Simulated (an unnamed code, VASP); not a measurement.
**TaS2 ((16,0) 1T-TaS2 nanotube): VASP beside the unnamed code**

Wanted: the spread between two codes on one cell, functional and k mesh. The cell is taken from a series of runs on this material, whose earlier steps may have relaxed, scaled, displaced or heated it; both programs get it as it stands.

Main program and level: unnamed code; plane waves, with VASP 6.6.1 beside it; PBE with D4.

**1. The structure**

The cell holds 96 atoms: 32 Ta and 64 S. Cell: a = 29.172 Å, b = 29.172 Å, c = 5.820 Å, α = 90.0°, β = 90.0°, γ = 90.0°. It derives from TaS2 (1T-TaS2). As first built, before any earlier steps moved the atoms or strained the cell (in the runner's words): 1T-TaS2 sheet (a = 3.36 A) rolled into an (16,0) tube of diameter 17.11 A, 1 periods; every coordinate displaced by a Gaussian of 0.03 A. Vacuum lies along a and b. The structure's axis is c.

**2. VASP: single point, PBE with D4**

A single point takes one fixed geometry, so differences don't come from the geometry; what else differs is listed under the comparison.

Lines of VASP's logs that name or quote its potential files are left out.

The input, INCAR:

```
SYSTEM = TaS2
PREC = Accurate
ENCUT = 400
EDIFF = 1E-06
NELM = 120
ISMEAR = 0
SIGMA = 0.05
LREAL = Auto
ALGO = Normal
GGA = PE
IVDW = 13
NBANDS = 440
LASPH = .TRUE.
LORBIT = 11
LWAVE = .FALSE.
LCHARG = .FALSE.
ISIF = 2
GGA_COMPAT = .FALSE.
NCORE = 2
```

The input, POSCAR:

```
TaS2
1.0
   29.1723400000      0.0000000000      0.0000000000
    0.0000000000     29.1723400000      0.0000000000
    0.0000000000      0.0000000000      5.8196900000
Ta S
32 64
Direct
    0.7940900000      0.5009800000      0.0051500000
    0.7723800000      0.6107200000      0.0139600000
    0.7889100000      0.5575700000      0.4805400000
    0.7071900000      0.7066000000      0.9939200000
    0.7438200000      0.6623300000      0.4910300000
    0.6116700000      0.7724900000      0.0039800000
    0.6635000000      0.7426100000      0.5037700000
    0.5021100000      0.7943500000      0.9994300000
    0.5566700000      0.7877000000      0.4993900000
    0.3878100000      0.7691500000      0.0053000000
    0.4428400000      0.7888700000      0.4997700000
    0.2912500000      0.7062400000      0.9979700000
    0.3368800000      0.7441900000      0.5027700000
    0.2293700000      0.6132700000      0.9974500000
    0.2561000000      0.6623300000      0.4985600000
    0.2068800000      0.4996400000      0.0039300000
    0.2129300000      0.5560600000      0.5013000000
    0.2316000000      0.3863600000      0.0109800000
    0.2125700000      0.4412800000      0.4972700000
    0.2923000000      0.2934500000      0.0076600000
    0.2566400000      0.3373400000      0.5018600000
    0.3885000000      0.2295400000      0.0128000000
    0.3372800000      0.2563200000      0.4997500000
    0.5003800000      0.2053400000      0.0076700000
    0.4421200000      0.2124000000      0.4952400000
    0.6125800000      0.2278900000      0.0110800000
    0.5576400000      0.2116000000      0.4973900000
    0.7052100000      0.2937800000      0.0094500000
    0.6623400000      0.2550400000      0.5042200000
    0.7691700000      0.3878900000      0.9989800000
[... 60 atom lines left out ...]
    0.8181800000      0.3692800000      0.3362700000
    0.7358300000      0.4530500000      0.1670300000
    0.7873500000      0.3076600000      0.8370100000
    0.7235000000      0.4069700000      0.6605100000
    0.8397600000      0.4300800000      0.8461700000
    0.7417600000      0.4988000000      0.6670900000
```

The input, KPOINTS:

```
Automatic mesh
0
Gamma
1 1 1
0 0 0
```

The projector-augmented-wave data sets are Ta_pv and S (PBE family, release 64).

Run with:

```sh
mpirun -np 8 vasp_gam
```

Numbers of over 12 decimals in the logs are rounded to 6 here.

Output:

```text
[banner, memory and clock lines left out]
running    8 mpi-ranks, on    1 nodes
[...]
LDA part: xc-table for (Slater+PW92), standard interpolation
 POSCAR, INCAR and KPOINTS ok, starting setup
[...]
entering main loop
       N       E                     dE             d eps       ncg     rms          rms(c)
DAV:   1     0.720796199120E+04    0.72080E+04   -0.33003E+05  1080   0.118E+03
DAV:   2     0.848924220926E+02   -0.71231E+04   -0.69796E+04  1240   0.308E+02
DAV:   3    -0.716175608048E+03   -0.80107E+03   -0.78709E+03  1008   0.101E+02
DAV:   4    -0.756508645235E+03   -0.40333E+02   -0.39287E+02  1072   0.231E+01
[...]
DAV:  53    -0.709322438431E+03   -0.13482E-05   -0.40009E-08   488   0.204E-04    0.255E-04
DAV:  54    -0.709322439552E+03   -0.11219E-05   -0.58967E-08   552   0.216E-04    0.168E-04
DAV:  55    -0.709322439766E+03   -0.21381E-06   -0.20155E-08   464   0.163E-04
   1 F= -.73284641E+03 E0= -.73271624E+03  d E =-.260337E+00
```

Parts of OUTCAR (step 2):

```text
  FREE ENERGIE OF THE ION-ELECTRON SYSTEM (eV)
  ---------------------------------------------------
  free  energy   TOTEN  =      -732.8464129984 eV

  energy  without entropy=     -732.5860763601  energy(sigma->0) =     -732.71624468
```

**3. The unnamed code: single point, PBE with D4**

The unnamed code runs on its default PAW (the set named soft_2) files.

The same cell, functional, mesh and smearing now go to the unnamed code, which takes its cutoff from its data sets.

The input, input.yaml:

```yaml
crystal:
  lattice:
    - [29.17234, 0.0, 0.0]
    - [0.0, 29.17234, 0.0]
    - [0.0, 0.0, 5.81969]
  atoms:
    - { symbol: Ta, position: [0.79409, 0.50098, 0.00515] }
    - { symbol: S, position: [0.84672, 0.50125, 0.33408] }
    - { symbol: S, position: [0.73543, 0.54588, 0.15891] }
    - { symbol: Ta, position: [0.77238, 0.61072, 0.01396] }
    - { symbol: S, position: [0.81694, 0.63341, 0.3308] }
    - { symbol: S, position: [0.69937, 0.63525, 0.16876] }
    - { symbol: Ta, position: [0.78891, 0.55757, 0.48054] }
    - { symbol: S, position: [0.83854, 0.56705, 0.84266] }
    - { symbol: S, position: [0.7231, 0.59235, 0.65752] }
    - { symbol: Ta, position: [0.70719, 0.7066, 0.99392] }
    - { symbol: S, position: [0.74572, 0.74452, 0.33229] }
    - { symbol: S, position: [0.63221, 0.69903, 0.1687] }
    - { symbol: Ta, position: [0.74382, 0.66233, 0.49103] }
    - { symbol: S, position: [0.78774, 0.69377, 0.83137] }
    - { symbol: S, position: [0.66967, 0.67154, 0.66341] }
    - { symbol: Ta, position: [0.61167, 0.77249, 0.00398] }
    - { symbol: S, position: [0.63325, 0.81891, 0.33684] }
    - { symbol: S, position: [0.54864, 0.73399, 0.16647] }
    - { symbol: Ta, position: [0.6635, 0.74261, 0.50377] }
    - { symbol: S, position: [0.69343, 0.78617, 0.83149] }
    - { symbol: S, position: [0.59128, 0.7234, 0.6657] }
    - { symbol: Ta, position: [0.50211, 0.79435, 0.99943] }
    - { symbol: S, position: [0.49804, 0.84553, 0.32529] }
    - { symbol: S, position: [0.4512, 0.73544, 0.16299] }
    - { symbol: Ta, position: [0.55667, 0.7877, 0.49939] }
    - { symbol: S, position: [0.56749, 0.8394, 0.83754] }
    - { symbol: S, position: [0.50141, 0.74199, 0.66699] }
    - { symbol: Ta, position: [0.38781, 0.76915, 0.0053] }
    - { symbol: S, position: [0.36937, 0.81755, 0.32783] }
    - { symbol: S, position: [0.36673, 0.70057, 0.16106] }
[... 60 atom lines left out ...]
    - { symbol: Ta, position: [0.74659, 0.33578, 0.50495] }
    - { symbol: S, position: [0.78735, 0.30766, 0.83701] }
    - { symbol: S, position: [0.7235, 0.40697, 0.66051] }
    - { symbol: Ta, position: [0.78836, 0.44362, 0.50038] }
    - { symbol: S, position: [0.83976, 0.43008, 0.84617] }
    - { symbol: S, position: [0.74176, 0.4988, 0.66709] }
kpoints:
  mp_grid: { grid: [1, 1, 1] }
hamiltonian:
  xc: pbe
  dispersion: d4
scf:
  occupations: { method: gaussian, width: 0.05 }
output:
  forces: true
  populations: true
  dos:
    method: { smearing: { sigma: 0.15 } }
    de: 0.1
    projected: { site_lists: { S: [S], Ta: [Ta] } }
  eigenvalues: true
  write_density: true
  write_potential: true
  volumetric_format: npy
```

Run with:

```sh
dft run input.yaml --threads 8 --pin off --max-ram 15872MiB --backend cpu --events-out ev --progress --plain --runs-dir out
```

Output:

```text
Engine: dft, aarch64-unknown-linux-gnu
Pseudopotentials: kind: paw
Pseudopotential: Ta, paw, valence charge 13, recommended cutoff 420 eV (normal), Ta.paw
Pseudopotential: S, paw, valence charge 6, recommended cutoff 420 eV (normal), S.paw
Functional definition: PBE
  parameter kappa = 0.804
  parameter beta = 0.066725
  exchange = pbe_x(kappa = kappa, mu = beta*pi^2/3)
  correlation = pbe_c(beta = beta)
Crystal: 96 atoms, lattice volume = 4952.704 Å³
Basis set: ecut = 420 eV, 96923 PW (Γ), exchange–correlation on 400×400×80 points (8 copies of the dense FFT grid, shifted against one another)
Bands: 496, of which v1, the nominal top of the filled ones, is band 400 counted from 1 (399 counted from 0)
Symmetry: 1 space group operations
Space group: P1 (ITA 1), of the structure as read, at distance tolerance 1.7e-4 Å
k-points: 1
Non-local potential: Ta, projectors of the file, l = 0: 3, l = 1: 2, l = 2: 2, l = 3: 1
Non-local potential: S, projectors of the file, l = 0: 2, l = 1: 2, l = 2: 2
PAW form: soft (Blöchl's): semilocal exchange-correlation on the pseudo side does not see the compensation charge
PAW one-centre angular grid: Ta, 590 points (default); XC on 64 Gauss nodes
PAW one-centre angular grid: S, 110 points (default); XC on 64 Gauss nodes
Initial density: superposition of atomic densities (neutral atoms: chi_scale 0, normalization atom), corrected by the library's trained network
Initial wavefunctions: pseudopotential atomic-orbital guess
Functional: x = pbe(κ = 0.804, μ = 0.219515), c = pbe(β = 0.066725)
SCF iter   1: F=—  HF=-375656.214190 eV  |F-HF|=—  |Δ(HF+E_count)|=         —  Δρ=6.05e-3  dr2=6.85e0  ethr=1.77e-3  ⟨swp⟩=8.0  Hψ=2284  notcnv=0  defer=3
preconditioner: auto → LDOS  [metal: Δε(μ)=0.005 eV  Ē_g=7.864 eV  σ=0.050 eV  W_gap=0.06  n_scr=662 (ndim 8)  ℏωp=12.3 eV  f_vac=0.594  D(μ)=171.46/eV (n_scr^D=1336)  β→1.0]
SCF iter   2: F=—  HF=-375655.853838 eV  |F-HF|=—  |Δ(HF+E_count)|=   3.60e-1  Δρ=3.92e-3  dr2=2.81e0  ethr=8.56e-4  ⟨swp⟩=2.0  Hψ=591  notcnv=0  defer=68
SCF iter   3: F=—  HF=-375655.813238 eV  |F-HF|=—  |Δ(HF+E_count)|=   4.06e-2  Δρ=2.09e-3  dr2=5.83e-1  ethr=3.51e-4  ⟨swp⟩=2.0  Hψ=430  notcnv=0  defer=68
SCF iter   4: F=—  HF=-375655.795162 eV  |F-HF|=—  |Δ(HF+E_count)|=   1.81e-2  Δρ=1.34e-3  dr2=2.03e-1  ethr=7.29e-5  ⟨swp⟩=2.0  Hψ=429  notcnv=0  defer=68
SCF iter   5: F=—  HF=-375655.782869 eV  |F-HF|=—  |Δ(HF+E_count)|=   1.23e-2  Δρ=7.83e-4  dr2=7.83e-2  ethr=2.54e-5  ⟨swp⟩=2.0  Hψ=636  notcnv=0  defer=68
SCF iter   6: F=—  HF=-375655.778899 eV  |F-HF|=—  |Δ(HF+E_count)|=   3.97e-3  Δρ=4.51e-4  dr2=2.69e-2  ethr=9.79e-6  ⟨swp⟩=2.0  Hψ=442  notcnv=0  defer=68
SCF iter   7: F=—  HF=-375655.778662 eV  |F-HF|=—  |Δ(HF+E_count)|=   2.37e-4  Δρ=2.35e-4  dr2=9.65e-3  ethr=3.37e-6  ⟨swp⟩=2.0  Hψ=611  notcnv=0  defer=68
SCF iter   8: F=—  HF=-375655.778827 eV  |F-HF|=—  |Δ(HF+E_count)|=   1.65e-4  Δρ=1.70e-4  dr2=3.88e-3  ethr=1.21e-6  ⟨swp⟩=1.0  Hψ=428  notcnv=0  defer=68
SCF iter   9: F=—  HF=-375655.778730 eV  |F-HF|=—  |Δ(HF+E_count)|=   9.71e-5  Δρ=1.02e-4  dr2=1.34e-3  ethr=4.85e-7  ⟨swp⟩=2.0  Hψ=444  notcnv=0  defer=68
SCF iter  10: F=—  HF=-375655.778670 eV  |F-HF|=—  |Δ(HF+E_count)|=   5.93e-5  Δρ=6.41e-5  dr2=4.68e-4  ethr=1.68e-7  ⟨swp⟩=2.0  Hψ=639  notcnv=0  defer=68
SCF iter  11: F=—  HF=-375655.778677 eV  |F-HF|=—  |Δ(HF+E_count)|=   6.19e-6  Δρ=4.64e-5  dr2=4.07e-4  ethr=5.85e-8  ⟨swp⟩=2.0  Hψ=429  notcnv=0  defer=68
SCF iter  12: F=—  HF=-375655.778664 eV  |F-HF|=—  |Δ(HF+E_count)|=   1.25e-5  Δρ=2.96e-5  dr2=1.66e-4  ethr=5.09e-8  ⟨swp⟩=2.0  Hψ=434  notcnv=0  defer=68
SCF iter  13: F=—  HF=-375655.778698 eV  |F-HF|=—  |Δ(HF+E_count)|=   3.35e-5  Δρ=2.07e-5  dr2=6.83e-5  ethr=2.08e-8  ⟨swp⟩=2.0  Hψ=705  notcnv=0  defer=68
SCF iter  14: F=—  HF=-375655.774206 eV  |F-HF|=—  |Δ(HF+E_count)|=   4.49e-3  Δρ=1.23e-5  dr2=1.97e-5  ethr=8.54e-9  ⟨swp⟩=1.0  Hψ=496  notcnv=0  defer=68
SCF iter  15: F=—  HF=-375655.774207 eV  |F-HF|=—  |Δ(HF+E_count)|=   8.41e-7  Δρ=7.57e-6  dr2=7.33e-6  ethr=2.46e-9  ⟨swp⟩=3.0  Hψ=558  notcnv=0  defer=68
SCF iter  16: F=—  HF=-375655.774207 eV  |F-HF|=—  |Δ(HF+E_count)|=   3.78e-7  Δρ=5.72e-6  dr2=4.73e-6  ethr=9.16e-10  ⟨swp⟩=2.0  Hψ=558  notcnv=0  defer=68
SCF iter  17: F=—  HF=-375655.774208 eV  |F-HF|=—  |Δ(HF+E_count)|=   3.71e-7  Δρ=3.94e-6  dr2=2.45e-6  ethr=5.91e-10  ⟨swp⟩=2.0  Hψ=442  notcnv=0  defer=68
SCF iter  18: F=—  HF=-375655.774208 eV  |F-HF|=—  |Δ(HF+E_count)|=   1.44e-7  Δρ=2.39e-6  dr2=8.40e-7  ethr=3.07e-10  ⟨swp⟩=2.0  Hψ=634  notcnv=0  defer=68
SCF iter  19: F=—  HF=-375655.774208 eV  |F-HF|=—  |Δ(HF+E_count)|=   1.05e-7  Δρ=1.56e-6  dr2=3.87e-7  ethr=1.05e-10  ⟨swp⟩=2.0  Hψ=640  notcnv=0  defer=68
SCF iter  20: F=—  HF=-375655.774208 eV  |F-HF|=—  |Δ(HF+E_count)|=   6.45e-8  Δρ=1.09e-6  dr2=1.51e-7  ethr=4.84e-11  ⟨swp⟩=2.0  Hψ=704  notcnv=0  defer=68
[...]
atom  68  S      0.58968085     1.04709822    -0.02274415
  atom  69  S      0.02789696     0.22852705     0.42067064
  atom  70  Ta    -0.15410011    -1.60018661    -0.96683412
  atom  71  S      0.32498043     0.40686992     0.28041470
  atom  72  S      0.98890404     0.13705645     0.42729658
  atom  73  Ta    -0.03230736    -1.32442332     0.18136071
  atom  74  S     -0.02238631     0.56857634    -0.12591671
  atom  75  S      0.27343040     0.30246001     0.08430875
  atom  76  Ta     0.58985957    -0.79469910    -0.30073714
  atom  77  S      0.03959869    -0.03281113     0.25469503
  atom  78  S     -0.89063397     0.43216832     0.58571675
  atom  79  Ta     0.09030135    -0.52162455     0.16302234
  atom  80  S      0.29932906    -0.33832102    -0.19169339
  atom  81  S     -0.37727938    -0.04560832    -0.00200144
  atom  82  Ta     1.82565775    -1.78930194    -0.79560241
  atom  83  S     -0.32040332     0.13907827    -0.45812499
  atom  84  S     -0.71541903     0.21616574     0.68297145
  atom  85  Ta     0.59687518    -1.24183496     0.68475092
  atom  86  S     -0.79455722     0.75952154    -0.22338405
  atom  87  S     -0.37901827    -0.03691720    -0.13800773
  atom  88  Ta     2.06377125    -0.30602705    -0.84201668
  atom  89  S     -0.25539267    -0.20380621    -0.21694967
  atom  90  S     -0.13953952     0.27638513     0.49733887
  atom  91  Ta     0.86570568    -0.61363065     0.00662574
  atom  92  S     -0.36236315     0.19259448     0.13230754
  atom  93  S     -0.10459927     0.25971416     0.13212370
  atom  94  Ta     1.64098013     0.17521459     0.63162315
  atom  95  S     -0.78096107     0.59156893    -0.45009845
  atom  96  S      0.03200211     0.54741124     0.31542046
  max |Σ_I F_I| component: 7.68e-5 eV/Å
--- Band table (eV) ---
  k-point 0: bands = [... 396 lower, 1.0107, 1.0203, 1.0308, 1.0351, 1.0397, 1.0480, 1.0546, 1.0634, ... 92 higher]
--- Löwdin populations: 96 sites ---
  site symbol       q [e]
     0     Ta     12.4521
     1      S      6.2323
     2      S      6.0309
     3     Ta     12.4665
     4      S      6.1546
     5      S      6.0936
     6     Ta     12.4630
     7      S      6.2737
     8      S      6.1397
     9     Ta     12.4143
    10      S      6.2710
    11      S      6.1392
    12     Ta     12.4414
    13      S      6.3062
    14      S      6.0599
    15     Ta     12.4174
    16      S      6.2632
    17      S      6.0745
    18     Ta     12.4165
    19      S      6.2578
    20      S      6.1071
    21     Ta     12.4544
    22      S      6.2363
    23      S      6.1168
[...]
88      S      6.2477
    89      S      6.1132
    90     Ta     12.4187
    91      S      6.2572
    92      S      6.0847
    93     Ta     12.4159
    94      S      6.2932
    95      S      6.1077
  spilling = 0.008567 (of n_electrons = 800.000000)
```

It took 71 s on 8 threads of Arm Neoverse V2, shared host; peak memory 6.2 GiB.

In the SCF lines HF is the Harris–Foulkes energy and dr2 the Hartree energy of the density residual, in eV; the loop may stop once dr2 is under the threshold and the program's other checks hold. Hψ counts applications of the Hamiltonian.

**4. Comparison**

Known differences besides the potentials themselves: the data sets hold 800 valence electrons in the unnamed code (on its default PAW (the set named soft_2) files) and 736 in VASP; the cutoff is 420 eV in the unnamed code and 400 eV in VASP (PREC = Accurate, projectors in real space). Total energies have different zeros and are not compared.

Forces on 10 of the 96 atoms, those with the largest forces and the largest differences (eV/Å; atoms numbered as in POSCAR):

| atom | unnamed code x, y, z | VASP x, y, z |
| --- | --- | --- |
| Ta7 | 0.712, 1.834, -1.006 | 0.719, 1.841, -1.001 |
| Ta10 | -0.516, 2.135, -0.547 | -0.517, 2.140, -0.544 |
| Ta18 | -2.493, -0.814, -0.379 | -2.512, -0.819, -0.375 |
| Ta21 | -1.761, -1.331, 0.770 | -1.765, -1.339, 0.774 |
| Ta22 | -1.585, -1.536, -0.639 | -1.592, -1.544, -0.629 |
| Ta28 | 1.826, -1.789, -0.796 | 1.835, -1.796, -0.788 |
| Ta30 | 2.064, -0.306, -0.842 | 2.075, -0.309, -0.833 |
| S34 | -0.280, 0.271, 0.548 | -0.307, 0.270, 0.554 |
| S42 | 0.041, -1.130, 0.882 | 0.026, -1.151, 0.880 |
| S76 | -0.164, 0.796, 0.383 | -0.160, 0.824, 0.376 |

The forces differ by 10 meV/Å r.m.s., which is 1.4 % of the r.m.s. force of 0.707 eV/Å (both taken over all components). Where the cell holds vacuum, a pressure given here is an average over it and none of the material.

**5. Outcome**

```yaml
r_m_s_force_difference_single_point_pbe_with_d4: 1.4 % of the r.m.s. force
```

The r.m.s. force difference is 1.4 % of the r.m.s. force (single point, PBE with D4), within the 3 % picked in this series as the mark of a large difference. The data sets hold unlike numbers of valence electrons (800 in the unnamed code and 736 in VASP), so part of the differences may come from the potentials. Such differences can come from data sets, numerical settings and the points named under the comparisons, not from the functional's error against experiment.

[Lines on the potential files, build, host, timing and source positions are cut from VASP's logs without a mark.]

[Logs are printed without paths, hosts, clocks, repeated set-up lines and the standing remarks that a program may print on its own settings, such as how far it seeks lower states.]

[Hosts, paths, dates, database ids (printed as entryN), source tags and the programs' standing remarks are cut or masked in the printed files.]

[VASP runs that did not converge can be left out without a line of their own.]
